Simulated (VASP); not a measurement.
Level of theory: PBE GGA, VASP's PBE PAW potentials (set 64) (plane waves; VASP 6.6.1).

VASP ran on this input.

INCAR:
```
! general
SYSTEM =Mg26Se27
PREC   =Normal
ENCUT  =400
LREAL  =Auto
LASPH  =.TRUE.
ISYM   =0

! electronic loop
EDIFF  =1E-5
NELM   =100
NELMIN =4
ALGO   =Fast
LMAXMIX=4

! smearing
ISMEAR =0
SIGMA  =0.05

! functional
GGA    =PE

! ions
IBRION =2
NSW    =60
ISIF   =2
EDIFFG =-0.03

! output
LWAVE  =.FALSE.
LCHARG =.FALSE.
```

### POSCAR
```
Mg26Se27
1.0
  0.0000000000   8.2561680444   8.2561680444
  8.2561680444   0.0000000000   8.2561680444
  8.2561680444   8.2561680444   0.0000000000
Mg Se
26 27
direct
  0.0000000000   0.0000000000   0.0000000000
  0.0000000000   0.0000000000   0.3333330000
  0.0000000000   0.0000000000   0.6666670000
  0.0000000000   0.3333330000   0.0000000000
  0.0000000000   0.3333330000   0.3333330000
  1.0000000000   0.3333330000   0.6666670000
  0.0000000000   0.6666670000   0.0000000000
  0.0000000000   0.6666670000   0.3333330000
  1.0000000000   0.6666670000   0.6666670000
  0.3333330000   0.0000000000   0.0000000000
  0.3333330000   0.0000000000   0.3333330000
  0.3333330000   1.0000000000   0.6666670000
  0.3333330000   0.3333330000   0.0000000000
  0.3333330000   0.3333330000   0.3333330000
  0.3333330000   0.6666670000   0.0000000000
  0.3333330000   0.6666670000   0.3333330000
  0.3333330000   0.6666670000   0.6666670000
  0.6666670000   0.0000000000   0.0000000000
  0.6666670000   0.0000000000   0.3333330000
  0.6666670000   1.0000000000   0.6666670000
  0.6666670000   0.3333330000   0.0000000000
  0.6666670000   0.3333330000   0.3333330000
  0.6666670000   0.3333330000   0.6666670000
  0.6666670000   0.6666670000   0.0000000000
  0.6666670000   0.6666670000   0.3333330000
  0.6666670000   0.6666670000   0.6666670000
  0.1666670000   0.1666670000   0.1666670000
  0.1666670000   0.1666670000   0.5000000000
  0.1667160000   0.1625610000   0.8381310000
  0.1666670000   0.5000000000   0.1666670000
  0.1652270000   0.4981340000   0.5062800000
  0.1670370000   0.5021280000   0.8369360000
  0.1666670000   0.8333330000   0.1666670000
  0.1666670000   0.8333330000   0.5000000000
  0.1666670000   0.8333330000   0.8333330000
  0.5000000000   0.1666670000   0.1666670000
  0.4986210000   0.1624700000   0.4996800000
  0.5026390000   0.1680210000   0.8360690000
  0.5000000000   0.5000000000   0.1666670000
  0.4981820000   0.5042730000   0.4982990000
  0.5000000000   0.5000000000   0.8333330000
  0.5000000000   0.8333330000   0.1666670000
  0.5000000000   0.8333330000   0.5000000000
  0.5000000000   0.8333330000   0.8333330000
  0.8333330000   0.1666670000   0.1666670000
  0.8333330000   0.1666670000   0.5000000000
  0.8333330000   0.1666670000   0.8333330000
  0.8333330000   0.5000000000   0.1666670000
  0.8333330000   0.5000000000   0.5000000000
  0.8333330000   0.5000000000   0.8333330000
  0.8333330000   0.8333330000   0.1666670000
  0.8333330000   0.8333330000   0.5000000000
  0.8333330000   0.8333330000   0.8333330000
```

File KPOINTS:
```
Regular mesh
0
gamma
1 1 1
```

POTCAR, in this order: Mg Se (PBE.64 set). Program: vasp_gam.

What VASP printed:

OUTCAR:
```
 ion  position               nearest neighbor table
   1  0.000  0.000  0.000-  29 2.72  33 2.75  35 2.75  45 2.75  47 2.75  51 2.75
   2  0.000  0.000  0.333-  33 2.75  45 2.75  34 2.75  46 2.75  52 2.75  27 2.75
   3  0.000  0.000  0.667-  35 2.75  47 2.75  28 2.75  46 2.75  34 2.75  53 2.75
   4  0.000  0.333  0.000-  29 2.75  45 2.75  48 2.75  50 2.75  27 2.75  32 2.77
   5  0.000  0.333  0.333-  27 2.75  46 2.75  48 2.75  49 2.75  30 2.75  28 2.75
   6  0.000  0.333  0.667-  31 2.73  28 2.75  47 2.75  50 2.75  49 2.75  29 2.79
   7  0.000  0.667  0.000-  32 2.71  35 2.75  51 2.75  48 2.75  30 2.75  53 2.75
   8  0.000  0.667  0.333-  30 2.75  33 2.75  51 2.75  52 2.75  49 2.75  31 2.79
   9  0.000  0.667  0.667-  31 2.72  53 2.75  34 2.75  52 2.75  50 2.75  32 2.79
  10  0.333  0.000  0.000-  29 2.71  33 2.75  42 2.75  44 2.75  27 2.75  38 2.79
  11  0.333  0.000  0.333-  27 2.75  34 2.75  42 2.75  43 2.75  28 2.75  36 2.75
  12  0.333  0.000  0.667-  37 2.71  35 2.75  28 2.75  44 2.75  43 2.75  29 2.76
  13  0.333  0.333  0.000-  38 2.72  32 2.72  27 2.75  41 2.75  30 2.75  36 2.75
  14  0.333  0.333  0.333-  37 2.74  30 2.75  36 2.75  28 2.75  39 2.75  31 2.79
  15  0.333  0.667  0.000-  30 2.75  33 2.75  35 2.75  44 2.75  41 2.75  39 2.75
  16  0.333  0.667  0.333-  40 2.72  33 2.75  39 2.75  34 2.75  42 2.75  31 2.78
  17  0.333  0.667  0.667-  40 2.73  32 2.73  35 2.75  34 2.75  41 2.75  43 2.75
  18  0.667  0.000  0.000-  38 2.71  47 2.75  51 2.75  36 2.75  42 2.75  53 2.75
  19  0.667  0.000  0.333-  37 2.72  36 2.75  45 2.75  51 2.75  52 2.75  43 2.75
  20  0.667  0.000  0.667-  53 2.75  46 2.75  52 2.75  44 2.75  37 2.77  38 2.79
  21  0.667  0.333  0.000-  36 2.75  45 2.75  47 2.75  50 2.75  41 2.75  39 2.75
  22  0.667  0.333  0.333-  45 2.75  39 2.75  46 2.75  48 2.75  40 2.77  37 2.80
  23  0.667  0.333  0.667-  38 2.72  47 2.75  46 2.75  41 2.75  49 2.75  40 2.78
  24  0.667  0.667  0.000-  53 2.75  48 2.75  42 2.75  39 2.75  50 2.75  44 2.75
  25  0.667  0.667  0.333-  40 2.73  51 2.75  43 2.75  48 2.75  49 2.75  42 2.75
  26  0.667  0.667  0.667-  44 2.75  50 2.75  52 2.75  49 2.75  43 2.75  41 2.75
  27  0.167  0.167  0.167-   5 2.75  11 2.75  13 2.75  10 2.75   4 2.75   2 2.75
  28  0.167  0.167  0.500-  14 2.75  12 2.75   6 2.75   3 2.75   5 2.75  11 2.75
  29  0.167  0.163  0.838-  10 2.71   1 2.72   4 2.75  12 2.76   6 2.79
  30  0.167  0.500  0.167-  14 2.75   8 2.75  15 2.75   7 2.75   5 2.75  13 2.75
  31  0.165  0.498  0.506-   9 2.72   6 2.73  16 2.78  14 2.79   8 2.79
  32  0.167  0.502  0.837-   7 2.71  13 2.72  17 2.73   4 2.77   9 2.79
  33  0.167  0.833  0.167-  16 2.75   8 2.75  10 2.75  15 2.75   2 2.75   1 2.75
  34  0.167  0.833  0.500-   9 2.75  11 2.75  16 2.75  17 2.75   2 2.75   3 2.75
  35  0.167  0.833  0.833-  17 2.75   7 2.75  12 2.75  15 2.75   3 2.75   1 2.75
  36  0.500  0.167  0.167-  14 2.75  19 2.75  21 2.75  18 2.75  11 2.75  13 2.75
  37  0.499  0.162  0.500-  12 2.71  19 2.72  14 2.74  20 2.77  22 2.80
  38  0.503  0.168  0.836-  18 2.71  13 2.72  23 2.72  10 2.79  20 2.79
  39  0.500  0.500  0.167-  16 2.75  22 2.75  21 2.75  15 2.75  24 2.75  14 2.75
...
```

**OSZICAR**
```
       N       E                     dE             d eps       ncg     rms          rms(c)
DAV:   1     0.144046199270E+04    0.14405E+04   -0.78408E+04   268   0.113E+03
DAV:   2     0.270746406716E+02   -0.14134E+04   -0.13368E+04   424   0.210E+02
DAV:   3    -0.189989276799E+03   -0.21706E+03   -0.21440E+03   304   0.856E+01
DAV:   4    -0.198410146523E+03   -0.84209E+01   -0.83539E+01   312   0.176E+01
DAV:   5    -0.198557674035E+03   -0.14753E+00   -0.14728E+00   328   0.262E+00    0.152E+01
RMM:   6    -0.190377666235E+03    0.81800E+01   -0.13217E+01   268   0.561E+00    0.930E+00
RMM:   7    -0.189159378501E+03    0.12183E+01   -0.14562E+01   268   0.586E+00    0.462E+00
RMM:   8    -0.189173376636E+03   -0.13998E-01   -0.15110E+00   268   0.230E+00    0.138E+00
RMM:   9    -0.189129746527E+03    0.43630E-01   -0.11693E-01   268   0.834E-01    0.127E+00
RMM:  10    -0.189091559657E+03    0.38187E-01   -0.85075E-02   268   0.460E-01    0.341E-01
RMM:  11    -0.189093257850E+03   -0.16982E-02   -0.39866E-02   268   0.316E-01    0.278E-01
RMM:  12    -0.189092652407E+03    0.60544E-03   -0.32851E-03   273   0.111E-01    0.181E-01
RMM:  13    -0.189091920222E+03    0.73219E-03   -0.25021E-03   268   0.824E-02    0.403E-02
RMM:  14    -0.189091953796E+03   -0.33574E-04   -0.60182E-04   270   0.423E-02    0.351E-02
RMM:  15    -0.189091933738E+03    0.20058E-04   -0.72722E-05   230   0.155E-02    0.132E-02
RMM:  16    -0.189091932457E+03    0.12811E-05   -0.17929E-05   173   0.617E-03
   1 F= -.18909193E+03 E0= -.18905340E+03  d E =-.189092E+03
       N       E                     dE             d eps       ncg     rms          rms(c)
DAV:   1    -0.189180580365E+03   -0.88647E-01   -0.30201E+00   320   0.312E+00    0.703E-01
RMM:   2    -0.189192973851E+03   -0.12393E-01   -0.15030E-01   268   0.725E-01    0.144E-01
RMM:   3    -0.189193825351E+03   -0.85150E-03   -0.16302E-02   271   0.263E-01    0.187E-01
RMM:   4    -0.189193833072E+03   -0.77210E-05   -0.32498E-03   277   0.102E-01    0.174E-01
RMM:   5    -0.189193613139E+03    0.21993E-03   -0.16928E-03   269   0.668E-02    0.383E-02
RMM:   6    -0.189193635384E+03   -0.22245E-04   -0.22366E-04   257   0.297E-02    0.185E-02
RMM:   7    -0.189193634752E+03    0.63226E-06   -0.48858E-05   205   0.130E-02
   2 F= -.18919363E+03 E0= -.18915513E+03  d E =-.101702E+00
       N       E                     dE             d eps       ncg     rms          rms(c)
DAV:   1    -0.189212298280E+03   -0.18663E-01   -0.21502E+01   296   0.842E+00    0.215E+00
RMM:   2    -0.189302077074E+03   -0.89779E-01   -0.10662E+00   268   0.197E+00    0.398E-01
RMM:   3    -0.189307833196E+03   -0.57561E-02   -0.10867E-01   269   0.704E-01    0.540E-01
RMM:   4    -0.189306249322E+03    0.15839E-02   -0.27947E-02   268   0.299E-01    0.220E-01
RMM:   5    -0.189306677881E+03   -0.42856E-03   -0.53918E-03   281   0.132E-01    0.119E-01
RMM:   6    -0.189306764289E+03   -0.86408E-04   -0.75528E-04   272   0.526E-02    0.430E-02
RMM:   7    -0.189306790778E+03   -0.26489E-04   -0.18968E-04   266   0.275E-02    0.134E-02
RMM:   8    -0.189306794038E+03   -0.32601E-05   -0.32583E-05   186   0.111E-02
   3 F= -.18930679E+03 E0= -.18926827E+03  d E =-.214862E+00
       N       E                     dE             d eps       ncg     rms          rms(c)
DAV:   1    -0.189326287372E+03   -0.19497E-01   -0.10365E+00   296   0.210E+00    0.444E-01
RMM:   2    -0.189330464888E+03   -0.41775E-02   -0.55986E-02   268   0.491E-01    0.985E-02
RMM:   3    -0.189330804531E+03   -0.33964E-03   -0.61678E-03   273   0.180E-01    0.132E-01
RMM:   4    -0.189330752300E+03    0.52231E-04   -0.12742E-03   268   0.710E-02    0.565E-02
RMM:   5    -0.189330773503E+03   -0.21203E-04   -0.28093E-04   274   0.328E-02    0.223E-02
RMM:   6    -0.189330778645E+03   -0.51425E-05   -0.49756E-05   204   0.141E-02
   4 F= -.18933078E+03 E0= -.18929223E+03  d E =-.239846E-01
       N       E                     dE             d eps       ncg     rms          rms(c)
DAV:   1    -0.189326179867E+03    0.45936E-02   -0.49069E+00   268   0.456E+00    0.987E-01
RMM:   2    -0.189345978753E+03   -0.19799E-01   -0.26596E-01   268   0.107E+00    0.215E-01
RMM:   3    -0.189347552391E+03   -0.15736E-02   -0.29329E-02   273   0.391E-01    0.291E-01
RMM:   4    -0.189347272157E+03    0.28023E-03   -0.68250E-03   268   0.159E-01    0.941E-02
RMM:   5    -0.189347392573E+03   -0.12042E-03   -0.12383E-03   278   0.690E-02    0.490E-02
RMM:   6    -0.189347413201E+03   -0.20628E-04   -0.21821E-04   273   0.302E-02    0.884E-03
RMM:   7    -0.189347416847E+03   -0.36458E-05   -0.50617E-05   197   0.140E-02
   5 F= -.18934742E+03 E0= -.18930885E+03  d E =-.406228E-01
       N       E                     dE             d eps       ncg     rms          rms(c)
DAV:   1    -0.189347502576E+03   -0.89375E-04   -0.16330E-01   280   0.834E-01    0.176E-01
RMM:   2    -0.189348139954E+03   -0.63738E-03   -0.87478E-03   268   0.194E-01    0.387E-02
RMM:   3    -0.189348186702E+03   -0.46749E-04   -0.96554E-04   273   0.708E-02    0.511E-02
RMM:   4    -0.189348176644E+03    0.10058E-04   -0.22605E-04   268   0.289E-02    0.173E-02
RMM:   5    -0.189348180467E+03   -0.38227E-05   -0.41166E-05   197   0.126E-02
   6 F= -.18934818E+03 E0= -.18930962E+03  d E =-.413864E-01
       N       E                     dE             d eps       ncg     rms          rms(c)
DAV:   1    -0.189350013464E+03   -0.18368E-02   -0.20203E-01   284   0.915E-01    0.203E-01
RMM:   2    -0.189350882025E+03   -0.86856E-03   -0.11109E-02   268   0.223E-01    0.400E-02
RMM:   3    -0.189350910754E+03   -0.28729E-04   -0.10667E-03   268   0.792E-02    0.464E-02
RMM:   4    -0.189350899043E+03    0.11711E-04   -0.24435E-04   268   0.320E-02    0.227E-02
RMM:   5    -0.189350902306E+03   -0.32632E-05   -0.42557E-05   196   0.139E-02
   7 F= -.18935090E+03 E0= -.18931234E+03  d E =-.272184E-02
       N       E                     dE             d eps       ncg     rms          rms(c)
DAV:   1    -0.189350932336E+03   -0.33293E-04   -0.15274E-01   296   0.796E-01    0.178E-01
RMM:   2    -0.189351594737E+03   -0.66240E-03   -0.84949E-03   268   0.195E-01    0.356E-02
RMM:   3    -0.189351619708E+03   -0.24971E-04   -0.82936E-04   268   0.697E-02    0.412E-02
RMM:   4    -0.189351611753E+03    0.79548E-05   -0.18692E-04   267   0.281E-02    0.207E-02
RMM:   5    -0.189351614344E+03   -0.25911E-05   -0.35104E-05   183   0.124E-02
   8 F= -.18935161E+03 E0= -.18931305E+03  d E =-.343388E-02
       N       E                     dE             d eps       ncg     rms          rms(c)
DAV:   1    -0.189351800604E+03   -0.18885E-03   -0.83284E-02   296   0.556E-01    0.119E-01
RMM:   2    -0.189352165166E+03   -0.36456E-03   -0.42393E-03   268   0.129E-01    0.228E-02
RMM:   3    -0.189352193820E+03   -0.28654E-04   -0.45691E-04   271   0.466E-02    0.315E-02
RMM:   4    -0.189352188733E+03    0.50863E-05   -0.96626E-05   248   0.191E-02
   9 F= -.18935219E+03 E0= -.18931363E+03  d E =-.574389E-03
```

OUTCAR:
```
------------------------ aborting loop because EDIFF is reached ----------------------------------------
  FORCE on cell =-STRESS in cart. coord.  units (eV):
  Direction    XX          YY          ZZ          XY          YZ          ZX
  --------------------------------------------------------------------------------------
  Total        9.9453986      9.9365342      9.9183476     -0.0116366      0.0024492      0.0012462
  in kB       14.1568689     14.1442507     14.1183629     -0.0165642      0.0034864      0.0017740
  external PRESSURE =      14.1398275 kB  Pullay stress =       0.0000000 kB
  volume of cell :     1125.55
      direct lattice vectors                 reciprocal lattice vectors
     0.000000000  8.256168044  8.256168044    -0.060560783  0.060560783  0.060560783
     8.256168044  0.000000000  8.256168044     0.060560783 -0.060560783  0.060560783
     8.256168044  8.256168044  0.000000000     0.060560783  0.060560783 -0.060560783
 POSITION                                       TOTAL-FORCE (eV/Angst)
 -----------------------------------------------------------------------------------
      8.25824      8.26003      0.00623        -0.000855     -0.001992     -0.003013
     11.00027     10.99870     16.50243         0.001304      0.003051      0.001071
     13.76959     13.76732     16.50374         0.000550      0.004262      0.000567
     10.96466      8.25919      2.79905         0.001258     -0.001382     -0.002901
      5.51435     10.99908     11.01618        -0.000794      0.002165      0.000686
      8.25771      5.55611      2.79351         0.000846     -0.003157      0.001282
      5.50367      0.00254      5.50389         0.001983     -0.000969      0.000857
      8.25927      2.77464      5.50141        -0.000478     -0.001165      0.001758
     10.96872      5.55500      5.50395        -0.001149     -0.001729     -0.000827
      8.25778     10.96896      2.80034         0.000400     -0.001082     -0.002540
     11.00086      5.51338     11.01657        -0.000642     -0.001644     -0.000334
      5.55172      8.25755      2.79322        -0.001455      0.000607     -0.000161
     10.96728     10.96772      5.50654         0.001339     -0.000580     -0.001766
      5.55327      5.55299      5.50148        -0.002227     -0.003334      0.003171
      5.51435      2.74480      8.24786         0.000261      0.000377     -0.001228
      8.25837      5.54955      8.20835        -0.001327      0.000488      0.002995
     10.96476      8.25678      8.21087         0.002109      0.001513      0.000715
      8.25665     13.75438      5.50689         0.001021      0.002471     -0.002491
      2.76000      8.25650      5.50263        -0.000885      0.000315      0.001286
      5.55235     10.96283      5.50337         0.000675      0.004342      0.001714
      2.74465      5.51417      8.24784         0.000031      0.000722      0.000821
      5.55212      8.25492      8.20636        -0.002417      0.004930      0.004682
      8.25866     10.96215      8.21406        -0.002710      0.004446     -0.002963
      5.51286      5.51399     11.01560         0.001088     -0.000126      0.003254
      8.25557      8.25441     10.99841         0.001522      0.003902      0.001384
     11.00015     11.00052     11.01933        -0.000133     -0.000880     -0.004878
      2.75489      2.75414      2.75036         0.001288      0.007154     -0.000420
      5.50430      5.50358      2.74963        -0.001411     -0.001482      0.000082
      8.26024      8.26629      2.62911        -0.001691     -0.007357     -0.005683
      5.49243      2.78031      5.50363        -0.000213      0.000998     -0.001084
      8.26298      5.40573      5.49848        -0.008374     -0.024629      0.004828
     11.14052      8.26367      5.50603         0.009810     -0.020357     -0.007088
      8.25750      2.77835      8.26878         0.001773     -0.002001      0.005767
     11.01057      5.50248      8.25620         0.001951     -0.000268      0.004913
     13.74138      8.25782      8.27884        -0.000599      0.001325      0.000648
      2.77391      5.48358      5.50466         0.005144     -0.000734     -0.000743
      5.38482      8.25729      5.49684        -0.011541      0.006934      0.012175
      8.26090     11.13118      5.51013        -0.005838      0.008194     -0.009544
      5.50409      5.50497      8.25642        -0.000415     -0.005597     -0.002104
      8.25880      8.25373      8.37195        -0.004576      0.007849      0.013404
     11.01079     11.01137      8.26050         0.005141     -0.001569     -0.001554
      8.25626      5.48163     10.98785         0.000119      0.000077     -0.003533
     11.02676      8.25447     10.98636         0.001921      0.001404      0.000018
     13.75956     11.01111     11.00720         0.000856      0.000037     -0.001930
      2.77546      8.25742      8.27477         0.001407      0.000148     -0.002248
      5.50376     11.00763      8.25660         0.000350      0.002365      0.000334
      8.25690     13.74193      8.28082        -0.001545      0.002886      0.002063
      5.48413      8.25618     10.98636         0.003297      0.001828     -0.002368
      8.25672     11.02772     10.98844        -0.000276      0.006276     -0.002086
     11.01080     13.76216     11.00710        -0.000463     -0.003956     -0.002646
      8.25578      8.25590     13.76075         0.002048      0.000301     -0.002430
     11.02674     11.02818     13.75814         0.001992      0.004364     -0.000404
     13.73903     13.73779     13.76143         0.000529      0.000258     -0.001508
 -----------------------------------------------------------------------------------
    total drift:                               -0.001260     -0.006033     -0.017469
  FREE ENERGIE OF THE ION-ELECTRON SYSTEM (eV)
  ---------------------------------------------------
  free  energy   TOTEN  =      -189.3521887334 eV

  energy  without entropy=     -189.2750656800  energy(sigma->0) =     -189.31362721

 reached required accuracy - stopping structural energy minimisation
```
(Selected blocks of OUTCAR.)

### CONTCAR
```
Mg26Se27
   1.00000000000000
     0.0000000000000000    8.2561680444000007    8.2561680444000007
     8.2561680444000007    0.0000000000000000    8.2561680444000007
     8.2561680444000007    8.2561680444000007    0.0000000000000000
  Mg              Se
    26    27
Direct
     0.0004862768197738    0.0002688969574707    0.9999820256766371
     0.9993052041632066    0.9994953810542957    0.3328744832992916
     0.9993417704741483    0.9996174672695841    0.6681772291253946
     0.0056671849059715    0.3333583891744742    0.9946989977936522
     0.9993079339924207    0.3349889015613893    0.3329183434105103
     0.0055665826075089    0.3327882515948295    0.6673985088382505
     0.0001665241019204    0.6664728234603774    0.0001407843368105
     0.0010160821901071    0.6653235165933921    0.3350522991491470
     0.0054644817386909    0.6611831150759860    0.6673658642476548
     0.3337819758207119    0.0053999970594057    0.9947953045798932
     0.3348464242515185    0.9994978634425558    0.3329431959856563
     0.3330271813398961    0.0052918487397907    0.6671406133186724
     0.3335068486087587    0.3334535173520161    0.9949208998336191
     0.3331566939476969    0.3331913156799086    0.3394297594068687
     0.3317708817166803    0.6672232733779968    0.0006839126624982
     0.3330558896458750    0.6611517607815433    0.3391144485697427
     0.3332590117863333    0.6612539826049333    0.6668146783574647
     0.6664485126071898    0.0005549188942560    0.9995037522191802
     0.6661162343924779    0.0003712489590729    0.3339243634665190
     0.6609516588745212    0.0056255770034551    0.6668836488640548
     0.6672194956282559    0.3317712825621333    0.0006652042674407
     0.6606670456266438    0.3332999951338412    0.3391817742800387
     0.6611749372630045    0.3337243912153512    0.6665776584261049
     0.6671816998213431    0.6670453370355509    0.0006811272167881
     0.6660019429460562    0.6661423808431880    0.3337851514486516
     0.6673617321006645    0.6673164722641300    0.6650384369544305
     0.1665182145181051    0.1666096064291324    0.1670672247345481
     0.1664762532939878    0.1665632142984992    0.5001257575003996
     0.1595871143362332    0.1588548878205119    0.8416383874052374
     0.1690563780577739    0.4975517327487466    0.1676994016389375
     0.1599551661389201    0.5060294416210540    0.4947958557098060
     0.1592247263136414    0.5076739222397532    0.8416833280732570
     0.1689418403066468    0.8325855424630468    0.1675758075468223
     0.1664275703979858    0.8335760185604187    0.5000411912809736
     0.1692844552923407    0.8334611934478006    0.8309161369914334
     0.4974662407086486    0.1692665539285036    0.1667131844435893
     0.5068517544308180    0.1589343345211204    0.4932838778478667
     0.5075242196438491    0.1598714140123286    0.8407017568197572
     0.5000687784408974    0.4999622961793320    0.1667020754576261
     0.5067047397562081    0.5073188786493588    0.4929994186117412
     0.5002971650684396    0.5002270389956295    0.8334176543533779
     0.4973989569878689    0.8334664753142760    0.1665444661718287
     0.4974505429429539    0.8332345470784807    0.5023439453979146
     0.5001562579848975    0.8330525406865046    0.8335263952375082
     0.8331184627788019    0.1691351483705297    0.1670327013929189
     0.8333452012319608    0.1667073250625373    0.4999163643674751
     0.8336705223842767    0.1693153812185958    0.8307735677362862
     0.8332200065610056    0.4974650384849256    0.1667815701151635
     0.8332829162814852    0.4976541756967129    0.5024123953116229
     0.8332232345296331    0.4999743406836241    0.8336714234607794
     0.8333688284866470    0.8333545874367975    0.1665985652470579
     0.8332906837609920    0.8331166103121117    0.5024595014817489
     0.8333275619936168    0.8334788480487426    0.8306145799293418
```

The supercell is sampled at Γ alone, which is coarse: total energies, pressure and levels can be off, energies of defects by several tenths of an eV.

The cell is a supercell with a defect, built from a database entry that may be metastable or hypothetical: vac_Mg. The run is not spin-polarised, so no state with unpaired spins was tried.
